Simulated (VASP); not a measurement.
Output of a VASP run:

**OSZICAR**
```
       N       E                     dE             d eps       ncg     rms          rms(c)
DAV:   1     0.339641423577E+02    0.33964E+02   -0.91334E+03  3720   0.141E+03
DAV:   2    -0.267645251318E+02   -0.60729E+02   -0.57028E+02  4592   0.259E+02
DAV:   3    -0.287454330052E+02   -0.19809E+01   -0.19393E+01  4904   0.350E+01
DAV:   4    -0.287625802845E+02   -0.17147E-01   -0.17091E-01  4560   0.345E+00
DAV:   5    -0.287627736470E+02   -0.19336E-03   -0.19312E-03  4840   0.297E-01    0.502E+01
DAV:   6    -0.264935261267E+02    0.22692E+01   -0.53313E+00  4520   0.150E+01    0.371E+01
DAV:   7    -0.264507166396E+02    0.42809E-01   -0.15697E+00  4696   0.856E+00    0.120E+01
DAV:   8    -0.263933529276E+02    0.57364E-01   -0.41752E-01  4484   0.452E+00    0.169E+00
DAV:   9    -0.263888802556E+02    0.44727E-02   -0.31297E-02  4448   0.136E+00    0.250E-01
DAV:  10    -0.263888341990E+02    0.46057E-04   -0.92724E-04  4532   0.258E-01    0.346E-01
DAV:  11    -0.263888357563E+02   -0.15573E-05   -0.11621E-04  4556   0.860E-02    0.188E-01
DAV:  12    -0.263888310234E+02    0.47329E-05   -0.12190E-05  4560   0.305E-02    0.205E-02
DAV:  13    -0.263888312076E+02   -0.18418E-06   -0.50475E-07  4552   0.706E-03    0.416E-03
DAV:  14    -0.263888312213E+02   -0.13677E-07   -0.91236E-09  2692   0.860E-04
   1 F= -.26388831E+02 E0= -.26388693E+02  d E =-.415349E-03
```

OUTCAR:
```
------------------------ aborting loop because EDIFF is reached ----------------------------------------
  FORCE on cell =-STRESS in cart. coord.  units (eV):
  Direction    XX          YY          ZZ          XY          YZ          ZX
  --------------------------------------------------------------------------------------
  Total       -1.2918969     -0.3567628     -1.0603494      0.0000000      0.0000000      0.0000000
  in kB      -68.0020950    -18.7790674    -55.8140341      0.0000000      0.0000000      0.0000000
  external PRESSURE =     -47.5317322 kB  Pullay stress =       0.0000000 kB
  volume of cell :       30.44
      direct lattice vectors                 reciprocal lattice vectors
     1.586402283 -2.720524346  0.000000000     0.315178568 -0.183788100  0.000000000
     1.586402283  2.720524346  0.000000000     0.315178568  0.183788100  0.000000000
     0.000000000  0.000000000  3.526307791     0.000000000  0.000000000  0.283582733
 POSITION                                       TOTAL-FORCE (eV/Angst)
 -----------------------------------------------------------------------------------
      0.00000      0.00000      0.00000         0.000000     -0.000000      0.000000
      1.58640      0.90684      1.76315        -0.000000     -0.002283      0.000000
      1.58640     -0.90684      1.76315        -0.000000      0.002283     -0.000000
 -----------------------------------------------------------------------------------
    total drift:                                0.000000      0.000000      0.000000
  FREE ENERGIE OF THE ION-ELECTRON SYSTEM (eV)
  ---------------------------------------------------
  free  energy   TOTEN  =       -26.3888312213 eV

  energy  without entropy=      -26.3884158725  energy(sigma->0) =      -26.38869277
```
(Selected blocks of OUTCAR.)

POSCAR:
```
HfB2
1
    1.5864022829    -2.7205243464     0.0000000000
    1.5864022829     2.7205243464     0.0000000000
    0.0000000000     0.0000000000     3.5263077906
Hf B
1 2
Direct
  0.0000000000   1.0000000000   0.0000000000
  0.3333330000   0.6666670000   0.5000000000
  0.6666670000   0.3333330000   0.5000000000
```

Reconstruct the remaining input files.

Several could match; the one computed here: the input of the run itself, PBE GGA, plane waves, VASP's PBE PAW potentials (set 64).

INCAR:
```
! general
SYSTEM   =  HfB2
PREC     =  Accurate
ENCUT    =  600   ! plane-wave cut-off (eV)
LREAL    =  .False.   ! projection in real space or not
LASPH    =  .True.   ! aspherical one-centre terms

! electronic loop
EDIFF    =  1E-7   ! SCF stop (eV)
NELM     =  100
ALGO     =  Normal
LMAXMIX  =  6   ! l cut-off of mixed one-centre charges

! smearing
ISMEAR   =  1
SIGMA    =  0.1   ! width (eV)

! functional
GGA      =  PE   ! PBE

! ions
ISIF     =  2

! output
LWAVE    =  .False.
LCHARG   =  .False.
```

### KPOINTS
```
Automatic mesh
0
Gamma
10 10 8
0 0 0
```

POTCAR, in this order: Hf_pv B (PBE.64 set). Program: vasp_std.

The compound is HfB2 in the AlB2 type structure. This cell was strained or had an atom moved on purpose.
